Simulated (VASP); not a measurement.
Output of a VASP run:

OSZICAR:
```
       N       E                     dE             d eps       ncg     rms          rms(c)
DAV:   1     0.264978209794E+03    0.26498E+03   -0.16888E+04 19648   0.113E+03
DAV:   2    -0.132017073035E+02   -0.27818E+03   -0.26816E+03 17522   0.336E+02
DAV:   3    -0.278455875502E+02   -0.14644E+02   -0.14221E+02 19610   0.842E+01
DAV:   4    -0.281719673167E+02   -0.32638E+00   -0.32509E+00 18698   0.122E+01
DAV:   5    -0.281784008808E+02   -0.64336E-02   -0.64323E-02 19026   0.205E+00    0.143E+01
DAV:   6    -0.296373842855E+02   -0.14590E+01   -0.32880E+01 18052   0.556E+01    0.214E+01
DAV:   7    -0.261206567381E+02    0.35167E+01   -0.13146E+01 17470   0.392E+01    0.606E+00
DAV:   8    -0.262542911236E+02   -0.13363E+00   -0.74520E-01 17734   0.472E+00    0.287E+00
DAV:   9    -0.262489667274E+02    0.53244E-02   -0.19057E-01 18054   0.361E+00    0.141E+00
DAV:  10    -0.262545941465E+02   -0.56274E-02   -0.19796E-02 17944   0.109E+00    0.896E-01
DAV:  11    -0.262569758734E+02   -0.23817E-02   -0.96159E-03 20432   0.142E+00    0.633E-01
DAV:  12    -0.262566756872E+02    0.30019E-03   -0.99167E-03 20616   0.141E+00    0.375E-01
DAV:  13    -0.262565498454E+02    0.12584E-03   -0.24191E-03 20026   0.626E-01    0.120E-01
DAV:  14    -0.262565848116E+02   -0.34966E-04   -0.31776E-04 17730   0.137E-01    0.737E-02
DAV:  15    -0.262565896461E+02   -0.48345E-05   -0.46499E-05 17610   0.811E-02    0.459E-02
DAV:  16    -0.262565906828E+02   -0.10367E-05   -0.17709E-05 19030   0.691E-02    0.195E-02
DAV:  17    -0.262565905536E+02    0.12924E-06   -0.26255E-06 13438   0.242E-02
   1 F= -.26256591E+02 E0= -.26256274E+02  d E =-.948489E-03  mag=     6.9536
```

OUTCAR:
```
------------------------ aborting loop because EDIFF is reached ----------------------------------------
  FORCE on cell =-STRESS in cart. coord.  units (eV):
  Direction    XX          YY          ZZ          XY          YZ          ZX
  --------------------------------------------------------------------------------------
  Total       -1.4501039     -1.8950270     -2.8365976      0.1615872      0.0000393      0.0000129
  in kB      -26.4677866    -34.5886727    -51.7745388      2.9493437      0.0007167      0.0002361
  external PRESSURE =     -37.6103327 kB  Pullay stress =       0.0000000 kB
  volume of cell :       87.78
      direct lattice vectors                 reciprocal lattice vectors
     2.060471000 -3.610019000  0.000000000     0.242662964 -0.138503426  0.000000000
     2.060471000  3.610019000  0.000000000     0.242662964  0.138503426  0.000000000
     0.000000000  0.000000000  5.900463000     0.000000000  0.000000000  0.169478226
 POSITION                                       TOTAL-FORCE (eV/Angst)
 -----------------------------------------------------------------------------------
      0.00000      0.00000      2.95023         0.108401      0.004662     -0.005573
      0.00000      0.00000      0.00000         0.108396      0.004660      0.005577
      2.06047      1.20334      1.47512         0.005639      0.043116      0.000113
      2.10286     -1.20334      4.42535        -0.222436     -0.052437     -0.000117
 -----------------------------------------------------------------------------------
    total drift:                               -0.000004      0.000058      0.000008
  FREE ENERGIE OF THE ION-ELECTRON SYSTEM (eV)
  ---------------------------------------------------
  free  energy   TOTEN  =       -26.2565905536 eV

  energy  without entropy=      -26.2556420647  energy(sigma->0) =      -26.25627439

 total charge

# of ion       s       p       d       tot
------------------------------------------
    1        0.270   6.202   5.017  11.488
    2        0.270   6.202   5.017  11.488
    3        1.146   1.260   0.038   2.444
    4        1.146   1.260   0.038   2.445
--------------------------------------------------
tot          2.833  14.924  10.109  27.866

 magnetization (x)

# of ion       s       p       d       tot
------------------------------------------
    1        0.040   0.027   3.437   3.504
    2        0.040   0.027   3.438   3.504
    3        0.016  -0.145   0.006  -0.123
    4        0.016  -0.145   0.006  -0.123
--------------------------------------------------
tot          0.112  -0.237   6.887   6.762
```
(Selected blocks of OUTCAR.)

POSCAR:
```
MnSb
1
    2.0604710000    -3.6100190000     0.0000000000
    2.0604710000     3.6100190000     0.0000000000
    0.0000000000     0.0000000000     5.9004630000
Mn Sb
2 2
Direct
  0.0000000000   0.0000000000   0.5000000000
  0.0000000000   0.0000000000   0.0000000000
  0.3333330000   0.6666670000   0.2500000000
  0.6769530000   0.3436190000   0.7500000000
```

Write an INCAR and KPOINTS that could have produced this output.

One answer among several that fit: the input of the run itself, PBE GGA, plane waves, VASP's PBE PAW potentials (set 64).

### INCAR
```
SYSTEM = MnSb
PREC = Accurate
ENCUT = 400
EDIFF = 1E-6
NELM = 100
ALGO = Normal
LREAL = .FALSE.
LASPH = .TRUE.
ISMEAR = 1
SIGMA = 0.1
GGA = PE
LMAXMIX = 4
ISPIN = 2
MAGMOM = 3.6 3.6 0.0 0.0
LORBIT = 10
LWAVE = .FALSE.
LCHARG = .FALSE.
ISIF = 2
ISYM = 0
```

KPOINTS:
```
Automatic mesh
0
Gamma
8 8 5
0 0 0
```

POTCAR, in this order: Mn_pv Sb (PBE.64 set). Program: vasp_std.

The moments were started parallel, and other spin orders were not tried in this run.

The compound is MnSb in the NiAs type structure. The cell was not relaxed at this level, atoms are displaced from their ideal sites. The run is one of a series of settings (ISYM = 0 against the base run), some of them coarse on purpose.
